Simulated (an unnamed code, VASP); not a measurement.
## GaC: VASP beside the unnamed code

Aim: how closely do two programs agree when they are given the same cell, functional and k mesh? The cell is generated by rule, not measured, and may not be a known phase. The cell is taken from a series of runs on this material, whose earlier steps may have relaxed, scaled, displaced or heated it; both programs get it as it stands.

Method: plane waves, with VASP 6.6.1 beside it; PBEsol, in the unnamed code.

The structure was built from a prototype and need not be the compound's stable phase.

### Step 1. The structure

Symmetry: Pm-3m, No. 221, cubic system. Conventional cell: a = 2.775 Å, b = 2.775 Å, c = 2.775 Å, α = 90.00°, β = 90.00°, γ = 90.00°. Ga has 8 C at 2.40 Å nearest. C has 8 Ga at 2.40 Å nearest. Farther neighbours are not listed.

As a file:

```xyz
2
Lattice="2.7755 0.0000 0.0000 0.0000 2.7755 0.0000 0.0000 0.0000 2.7755" Properties=species:S:1:pos:R:3 pbc="T T T"
Ga    0.0000    0.0000    0.0000
C     1.3877    1.3877    1.3877
```

### Step 2. VASP: zone-centre phonons, PBEsol

Second derivatives magnify differences that forces hide, and they need a tight electronic threshold.

Lines of VASP's logs that name or quote its potential files are left out.

INCAR reads:

```
SYSTEM = GaC
PREC = Accurate
ENCUT = 600
EDIFF = 1E-08
NELM = 120
ISMEAR = 1
SIGMA = 0.15
LREAL = .FALSE.
ALGO = Normal
GGA = PS
NBANDS = 14
LORBIT = 11
LWAVE = .FALSE.
LCHARG = .FALSE.
ISIF = 2
IBRION = 8
LASPH = .TRUE.
GGA_COMPAT = .FALSE.
KPAR = 2
```

POSCAR reads:

```
GaC
1.0
    2.7754559291      0.0000000000      0.0000000000
    0.0000000000      2.7754559291      0.0000000000
    0.0000000000      0.0000000000      2.7754559291
Ga C
1 1
Direct
    0.0000000000      0.0000000000      0.0000000000
    0.5000000000      0.5000000000      0.5000000000
```

KPOINTS reads:

```
Automatic mesh
0
Gamma
16 16 16
0 0 0
```

The projector-augmented-wave data sets are Ga_d and C (PBE family, release 64).

On the command line:

```console
$ mpirun -np 2 vasp_std
```

Numbers of over 12 decimals in the logs are rounded to 6 here.

What it wrote:

```text
[banner, memory and clock lines left out]
running    2 mpi-ranks, on    1 nodes
 distrk:  each k-point on    1 cores,    2 groups
 distr:  one band on    1 cores,    1 groups

 POSCAR found type information on POSCAR GaC
 POSCAR found :  2 types and       2 ions
|                                                                             |
|               ----> ADVICE to this user running VASP <----                  |
|                                                                             |
|     You enforced a specific xc type in the INCAR file but a different       |
|     [... a line on the potential file left out ...]
|     I HOPE YOU KNOW WHAT YOU ARE DOING!                                     |
|                                                                             |

 LDA part: xc-table for (Slater+PW92), standard interpolation
 POSCAR, INCAR and KPOINTS ok, starting setup
 FFT: planning ... GRIDC
 FFT: planning ... GRID_SOFT
 FFT: planning ... GRID
 WAVECAR not read
 entering main loop
       N       E                     dE             d eps       ncg     rms          rms(c)
DAV:   1     0.671397511041E+02    0.67140E+02   -0.89962E+03  5228   0.227E+03
DAV:   2    -0.537273998267E+01   -0.72512E+02   -0.67561E+02  5130   0.329E+02
DAV:   3    -0.972191637805E+01   -0.43492E+01   -0.42453E+01  5448   0.646E+01
DAV:   4    -0.977454673992E+01   -0.52630E-01   -0.52577E-01  5300   0.695E+00
DAV:   5    -0.977522715778E+01   -0.68042E-03   -0.68039E-03  5486   0.766E-01    0.331E+00
DAV:   6    -0.926373429023E+01    0.51149E+00   -0.95473E-01  6438   0.267E+01    0.104E+00
DAV:   7    -0.924978768330E+01    0.13947E-01   -0.60782E-02  4694   0.235E+00    0.654E-01
DAV:   8    -0.923959907602E+01    0.10189E-01   -0.11872E-02  6148   0.108E+00    0.155E-01
DAV:   9    -0.923932145783E+01    0.27762E-03   -0.87544E-04  6390   0.585E-01    0.405E-02
DAV:  10    -0.923931307512E+01    0.83827E-05   -0.51698E-05  5184   0.729E-02    0.606E-03
DAV:  11    -0.923931194154E+01    0.11336E-05   -0.19670E-06  5372   0.150E-02    0.154E-03
DAV:  12    -0.923931217037E+01   -0.22883E-06   -0.15675E-07  5768   0.432E-03    0.109E-03
DAV:  13    -0.923931214771E+01    0.22655E-07   -0.76473E-09  3320   0.884E-04    0.211E-04
DAV:  14    -0.923931214060E+01    0.71145E-08   -0.11079E-09  2658   0.351E-04
   1 F= -.92393121E+01 E0= -.92394650E+01  d E =0.458639E-03
 Linear response reoptimize wavefunctions to high precision
DAV:   1    -0.923931213979E+01    0.81309E-09   -0.29729E-10  2820   0.178E-04
DAV:   2    -0.923931213977E+01    0.15461E-10   -0.10300E-10  2580   0.102E-04
 Linear response DOF=           2
 Linear response progress:
  Degree of freedom:   1/  2
       N       E                     dE             d eps       ncg     rms          rms(c)
RMM:   1    -0.157900626559E+00   -0.15790E+00    0.17928E-01 14343   0.799E+00
RMM:   2    -0.158396884920E+00   -0.49626E-03   -0.18560E-02 20726   0.126E+00    0.397E-02
RMM:   3    -0.158486997515E+00   -0.90113E-04   -0.21284E-03 21330   0.357E-01    0.233E-02
RMM:   4    -0.158240366837E+00    0.24663E-03   -0.18597E-04 22175   0.110E-01    0.601E-03
RMM:   5    -0.158177988751E+00    0.62378E-04   -0.15353E-05 22754   0.351E-02    0.161E-03
RMM:   6    -0.158169039517E+00    0.89492E-05   -0.20324E-06 22817   0.122E-02    0.428E-04
RMM:   7    -0.158170398665E+00   -0.13591E-05   -0.35629E-07 23356   0.437E-03    0.123E-04
RMM:   8    -0.158171375600E+00   -0.97694E-06   -0.60650E-08 22574   0.166E-03    0.252E-05
RMM:   9    -0.158171272440E+00    0.10316E-06   -0.13780E-08 23776   0.645E-04    0.271E-05
RMM:  10    -0.158171361146E+00   -0.88706E-07    0.93433E-09 23002   0.260E-04    0.376E-05
RMM:  11    -0.158171109943E+00    0.25120E-06   -0.41486E-09 22145   0.142E-04    0.654E-06
RMM:  12    -0.158171018823E+00    0.91120E-07   -0.23041E-09 23937   0.683E-05    0.278E-06
RMM:  13    -0.158171014944E+00    0.38790E-08   -0.19301E-09 22600   0.348E-05    0.196E-06
 first order change of Fermi-energy   0.75422E-03
 force on displaced ion       1 direction 1 :   0.759  -0.000   0.000
 Linear response progress:
  Degree of freedom:   2/  2
       N       E                     dE             d eps       ncg     rms          rms(c)
RMM:   1    -0.104158382863E+00   -0.10416E+00    0.29732E-02 23704   0.174E+00
RMM:   2    -0.103042350834E+00    0.11160E-02   -0.22768E-03 19850   0.389E-01    0.626E-02
RMM:   3    -0.103387928135E+00   -0.34558E-03   -0.24042E-04 21073   0.120E-01    0.311E-02
RMM:   4    -0.103709109530E+00   -0.32118E-03   -0.53028E-05 21100   0.542E-02    0.108E-02
RMM:   5    -0.103720180134E+00   -0.11071E-04   -0.31872E-06 21660   0.146E-02    0.102E-03
RMM:   6    -0.103707193174E+00    0.12987E-04   -0.38555E-07 21405   0.446E-03    0.472E-04
RMM:   7    -0.103711757978E+00   -0.45648E-05   -0.50324E-08 21672   0.146E-03    0.509E-05
RMM:   8    -0.103711357358E+00    0.40062E-06   -0.67404E-09 21682   0.426E-04    0.349E-05
RMM:   9    -0.103711045366E+00    0.31199E-06   -0.84976E-10 22094   0.151E-04    0.428E-06
RMM:  10    -0.103710991919E+00    0.53447E-07   -0.72784E-10 21549   0.622E-05    0.134E-06
RMM:  11    -0.103710984951E+00    0.69678E-08   -0.46788E-10 21803   0.289E-05    0.732E-07
 first order change of Fermi-energy  -0.97353E-03
 force on displaced ion       2 direction 1 :   0.731  -0.000   0.000
 Linear response finished
```

OUTCAR, selected parts (step 2):

```text
ion  position               nearest neighbor table
   1  0.000  0.000  0.000-   2 2.40   2 2.40   2 2.40   2 2.40   2 2.40   2 2.40   2 2.40   2 2.40

  LATTYP: Found a simple cubic cell.
 ALAT       =     2.7754559291

 Subroutine GETGRP returns: Found 48 space group operations
 (whereof 48 operations were pure point group operations)

The static configuration has the point symmetry O_h .

 Found    165 irreducible k-points:

   k-points           NKPTS =    165   k-points in BZ     NKDIM =    165   number of bands    NBANDS=     14

   dimension x,y,z NGX =    24 NGY =   24 NGZ =   24
   dimension x,y,z NGXF=    48 NGYF=   48 NGZF=   48

   ENCUT  =  600.0 eV  44.10 Ry    6.64 a.u.   5.54  5.54  5.54*2*pi/ulx,y,z

   NELECT =      17.0000    total number of electrons

 k-points in reciprocal lattice and weights: Automatic mesh
   0.00000000  0.00000000  0.00000000       0.000
   0.06250000  0.00000000  0.00000000       0.001
   0.12500000  0.00000000  0.00000000       0.001
   0.18750000  0.00000000  0.00000000       0.001
   0.25000000  0.00000000  0.00000000       0.001
   0.31250000  0.00000000  0.00000000       0.001
   0.37500000  0.00000000  0.00000000       0.001
   0.43750000  0.00000000  0.00000000       0.001
   0.50000000  0.00000000  0.00000000       0.001
[...]
0.50000000  0.50000000  0.43750000       0.001
   0.50000000  0.50000000  0.50000000       0.000

 average (electrostatic) potential at core
       1 -62.5134       2 -47.9068

  Total       -0.0297068     -0.0297068     -0.0297068      0.0000000      0.0000000      0.0000000
  in kB       -2.2261954     -2.2261954     -2.2261954      0.0000000      0.0000000      0.0000000
  external PRESSURE =      -2.2261954 kB  Pullay stress =       0.0000000 kB

  energy-cutoff  :      600.00
  volume of cell :       21.38
      direct lattice vectors                 reciprocal lattice vectors
     2.775455929  0.000000000  0.000000000     0.360301163  0.000000000  0.000000000
     0.000000000  2.775455929  0.000000000     0.000000000  0.360301163  0.000000000
     0.000000000  0.000000000  2.775455929     0.000000000  0.000000000  0.360301163

 POSITION                                       TOTAL-FORCE (eV/Angst)
 -----------------------------------------------------------------------------------
      0.00000      0.00000      0.00000         0.000000      0.000000      0.000000
      1.38773      1.38773      1.38773         0.000000      0.000000      0.000000
 -----------------------------------------------------------------------------------
    total drift:                                0.000000      0.000000      0.000000

 Eigenvectors and eigenvalues of the dynamical matrix
 ----------------------------------------------------

   1 f  =    0.028111 THz     0.176625 2PiTHz    0.937672 cm-1     0.116257 meV
             X         Y         Z           dx          dy          dz
      0.000000  0.000000  0.000000     0.653361    0.621809    0.186374
      1.387728  1.387728  1.387728     0.276335    0.262990    0.078826

   2 f  =    0.028111 THz     0.176625 2PiTHz    0.937672 cm-1     0.116257 meV
             X         Y         Z           dx          dy          dz
      0.000000  0.000000  0.000000    -0.647047    0.602624    0.257752
      1.387728  1.387728  1.387728    -0.273665    0.254876    0.109015

   3 f  =    0.028111 THz     0.176625 2PiTHz    0.937672 cm-1     0.116257 meV
             X         Y         Z           dx          dy          dz
      0.000000  0.000000  0.000000     0.052072   -0.313784    0.864344
      1.387728  1.387728  1.387728     0.022024   -0.132713    0.365569

   4 f/i=    4.186668 THz    26.305608 2PiTHz  139.652197 cm-1    17.314658 meV
             X         Y         Z           dx          dy          dz
      0.000000  0.000000  0.000000     0.389536    0.000000    0.000000
      1.387728  1.387728  1.387728    -0.921011   -0.000000    0.000000

   5 f/i=    4.186668 THz    26.305608 2PiTHz  139.652197 cm-1    17.314658 meV
             X         Y         Z           dx          dy          dz
      0.000000  0.000000  0.000000     0.000000   -0.389536    0.000000
      1.387728  1.387728  1.387728    -0.000000    0.921011   -0.000000

   6 f/i=    4.186668 THz    26.305608 2PiTHz  139.652197 cm-1    17.314658 meV
             X         Y         Z           dx          dy          dz
      0.000000  0.000000  0.000000     0.000000    0.000000   -0.389536
      1.387728  1.387728  1.387728     0.000000    0.000000    0.921011

 ELASTIC MODULI CONTR FROM IONIC RELAXATION (kBar)
 Direction    XX          YY          ZZ          XY          YZ          ZX
 --------------------------------------------------------------------------------
 XX           0.0000      0.0000      0.0000      0.0000      0.0000      0.0000
 YY           0.0000      0.0000      0.0000      0.0000      0.0000      0.0000
 ZZ           0.0000      0.0000      0.0000      0.0000      0.0000      0.0000
 XY           0.0000      0.0000      0.0000      0.0000      0.0000      0.0000
 YZ           0.0000      0.0000      0.0000      0.0000      0.0000      0.0000
 ZX           0.0000      0.0000      0.0000      0.0000      0.0000      0.0000
 --------------------------------------------------------------------------------
```

[end of part 1 of 2]

[Lines on the potential files, build, host, timing and source positions are cut from VASP's logs without a mark.]

[Logs are printed without paths, hosts, clocks, repeated set-up lines and the standing remarks that a program may print on its own settings, such as how far it seeks lower states.]

[Hosts, paths, dates, database ids (printed as entryN), source tags and the programs' standing remarks are cut or masked in the printed files.]

[VASP runs that did not converge can be left out without a line of their own.]
